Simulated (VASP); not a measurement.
All values below come from PBE GGA, VASP's PBE PAW potentials (set 64) (plane waves; VASP).

A VASP calculation is set up with these files.

**INCAR**
```
PREC=Accurate
NELM=100   # most electronic steps
EDIFF=1E-6   # SCF stop (eV)
LASPH=T
LWAVE=F
LMAXMIX=4   # l cut-off of mixed one-centre charges
SYSTEM=TiSe
ENCUT=400   # plane-wave cut-off (eV)
ALGO=Fast
ISMEAR=0
LREAL=F   # projection in real space or not
ISIF=2
SIGMA=0.05   # width (eV)
GGA=PE   # PBE
LCHARG=F
```

File POSCAR:
```
TiSe
1
    4.3158850000     0.0000000000     0.0000000000
   -2.1579420000     3.7376660000     0.0000000000
    0.0000000000     0.0000000000     7.0684230000
Ti Se
2 2
Direct
  0.6666670000   0.3333330000   0.0000000000
  0.3333330000   0.6666670000   0.5000000000
  0.6666670000   0.3333330000   0.6252000000
  0.3333330000   0.6666670000   0.1252000000
```

**KPOINTS**
```
Automatic mesh
0
Gamma
6 6 3
0 0 0
```

POTCAR, in this order: Ti_sv Se (PBE.64 set). Program: vasp_std.

What VASP printed:

OSZICAR:
```
       N       E                     dE             d eps       ncg     rms          rms(c)
DAV:   1     0.341495000682E+03    0.34150E+03   -0.15773E+04   648   0.138E+03
DAV:   2     0.219799244938E+02   -0.31952E+03   -0.31529E+03   622   0.419E+02
DAV:   3    -0.233342728415E+02   -0.45314E+02   -0.45074E+02  1090   0.136E+02
DAV:   4    -0.275186005056E+02   -0.41843E+01   -0.41198E+01   920   0.338E+01
DAV:   5    -0.279000788615E+02   -0.38148E+00   -0.38091E+00   854   0.819E+00    0.121E+01
RMM:   6    -0.238231916939E+02    0.40769E+01   -0.30615E+01   898   0.362E+01    0.299E+00
RMM:   7    -0.241544037883E+02   -0.33121E+00   -0.49938E+00   943   0.120E+01    0.208E+00
RMM:   8    -0.242559833082E+02   -0.10158E+00   -0.16511E+00   996   0.616E+00    0.142E+00
RMM:   9    -0.242820263137E+02   -0.26043E-01   -0.69925E-01   948   0.628E+00    0.976E-01
RMM:  10    -0.242602700787E+02    0.21756E-01   -0.17616E-01   911   0.290E+00    0.418E-01
RMM:  11    -0.242893760616E+02   -0.29106E-01   -0.42243E-01   983   0.239E+00    0.624E-01
RMM:  12    -0.242996293568E+02   -0.10253E-01   -0.11446E-01  1044   0.119E+00    0.741E-01
RMM:  13    -0.243114886490E+02   -0.11859E-01   -0.62682E-02  1026   0.988E-01    0.101E+00
RMM:  14    -0.243120846446E+02   -0.59600E-03   -0.32190E-02  1078   0.660E-01    0.115E+00
RMM:  15    -0.243106728365E+02    0.14118E-02   -0.20198E-02   959   0.667E-01    0.871E-01
RMM:  16    -0.243353638622E+02   -0.24691E-01   -0.59694E-02  1031   0.159E+00    0.196E+00
RMM:  17    -0.242978511525E+02    0.37513E-01   -0.34697E-01  1068   0.417E+00    0.669E-01
RMM:  18    -0.243129672036E+02   -0.15116E-01   -0.12203E-01   995   0.123E+00    0.119E+00
RMM:  19    -0.243018261300E+02    0.11141E-01   -0.16394E-02   967   0.105E+00    0.636E-01
RMM:  20    -0.242989227247E+02    0.29034E-02   -0.12360E-02   956   0.562E-01    0.373E-01
RMM:  21    -0.242985853918E+02    0.33733E-03   -0.54865E-03   990   0.271E-01    0.254E-01
RMM:  22    -0.242983794007E+02    0.20599E-03   -0.27344E-03   993   0.266E-01    0.928E-02
RMM:  23    -0.242985649983E+02   -0.18560E-03   -0.32028E-03  1009   0.231E-01    0.396E-02
RMM:  24    -0.242985577263E+02    0.72720E-05   -0.52963E-04   901   0.142E-01    0.173E-02
RMM:  25    -0.242986141815E+02   -0.56455E-04   -0.61335E-04   913   0.837E-02    0.311E-02
RMM:  26    -0.242986292560E+02   -0.15074E-04   -0.23009E-04   883   0.583E-02    0.103E-02
RMM:  27    -0.242986602030E+02   -0.30947E-04   -0.34263E-04   985   0.611E-02    0.167E-02
RMM:  28    -0.242986720803E+02   -0.11877E-04   -0.15017E-04   844   0.353E-02    0.150E-02
RMM:  29    -0.242986895400E+02   -0.17460E-04   -0.18643E-04   784   0.258E-02    0.147E-02
RMM:  30    -0.242986975918E+02   -0.80518E-05   -0.87619E-05   737   0.205E-02    0.140E-02
RMM:  31    -0.242987091966E+02   -0.11605E-04   -0.11748E-04   587   0.179E-02    0.146E-02
RMM:  32    -0.242987147908E+02   -0.55942E-05   -0.69016E-05   753   0.213E-02    0.859E-03
RMM:  33    -0.242987227713E+02   -0.79805E-05   -0.85068E-05   662   0.177E-02    0.562E-03
RMM:  34    -0.242987275864E+02   -0.48152E-05   -0.52015E-05   676   0.169E-02    0.400E-03
RMM:  35    -0.242987334935E+02   -0.59071E-05   -0.59581E-05   557   0.138E-02    0.414E-03
RMM:  36    -0.242987372841E+02   -0.37906E-05   -0.39676E-05   506   0.132E-02    0.410E-03
RMM:  37    -0.242987415972E+02   -0.43131E-05   -0.44752E-05   527   0.128E-02    0.442E-03
RMM:  38    -0.242987446310E+02   -0.30338E-05   -0.31642E-05   508   0.120E-02    0.455E-03
RMM:  39    -0.242987478403E+02   -0.32093E-05   -0.33283E-05   457   0.119E-02    0.479E-03
RMM:  40    -0.242987502065E+02   -0.23662E-05   -0.25277E-05   495   0.120E-02    0.494E-03
RMM:  41    -0.242987527116E+02   -0.25051E-05   -0.26046E-05   472   0.115E-02    0.517E-03
RMM:  42    -0.242987546222E+02   -0.19106E-05   -0.20319E-05   483   0.114E-02    0.529E-03
RMM:  43    -0.242987564881E+02   -0.18659E-05   -0.19823E-05   466   0.112E-02    0.533E-03
RMM:  44    -0.242987579230E+02   -0.14348E-05   -0.16193E-05   532   0.112E-02    0.530E-03
RMM:  45    -0.242987593870E+02   -0.14640E-05   -0.15915E-05   477   0.110E-02    0.539E-03
RMM:  46    -0.242987605540E+02   -0.11671E-05   -0.12862E-05   465   0.106E-02    0.551E-03
RMM:  47    -0.242987616359E+02   -0.10819E-05   -0.12195E-05   469   0.106E-02    0.555E-03
RMM:  48    -0.242987625558E+02   -0.91990E-06   -0.10586E-05   483   0.106E-02    0.562E-03
RMM:  49    -0.242987633655E+02   -0.80963E-06   -0.93312E-06   480   0.103E-02
   1 F= -.24298763E+02 E0= -.24290668E+02  d E =-.161905E-01
```

File OUTCAR:
```
------------------------ aborting loop because EDIFF is reached ----------------------------------------
  FORCE on cell =-STRESS in cart. coord.  units (eV):
  Direction    XX          YY          ZZ          XY          YZ          ZX
  --------------------------------------------------------------------------------------
  Total       -6.0956693     -6.0956692     -5.9080551     -0.0000008     -0.0000000      0.0000000
  in kB      -85.6523131    -85.6523109    -83.0160822     -0.0000115     -0.0000000      0.0000000
  external PRESSURE =     -84.7735687 kB  Pullay stress =       0.0000000 kB
  volume of cell :      114.02
      direct lattice vectors                 reciprocal lattice vectors
     4.315885000  0.000000000  0.000000000     0.231702189  0.133773292  0.000000000
    -2.157942000  3.737666000  0.000000000     0.000000000  0.267546645  0.000000000
     0.000000000  0.000000000  7.068423000     0.000000000  0.000000000  0.141474272
 POSITION                                       TOTAL-FORCE (eV/Angst)
 -----------------------------------------------------------------------------------
      2.15794      1.24589      0.00000         0.000000     -0.000000     -0.255540
     -0.00000      2.49178      3.53421        -0.000000      0.000000     -0.255540
      2.15794      1.24589      4.41918         0.000000     -0.000000      0.255540
     -0.00000      2.49178      0.88497        -0.000000     -0.000000      0.255540
 -----------------------------------------------------------------------------------
    total drift:                                0.000970     -0.000560     -0.000394
  FREE ENERGIE OF THE ION-ELECTRON SYSTEM (eV)
  ---------------------------------------------------
  free  energy   TOTEN  =       -24.2987633655 eV

  energy  without entropy=      -24.2825728342  energy(sigma->0) =      -24.29066810
```
(Selected blocks of OUTCAR.)

The structure was generated: TiSe was put into the wurtzite type (P6_3mc), which need not be its known phase. The cell was not relaxed at this level. The run is not spin-polarised (ISPIN is left at 1), so a magnetic state, which the partly filled Ti d shell may favour, was not tried. The run is one of a series of settings (ALGO = Fast against the base run), some of them coarse on purpose.
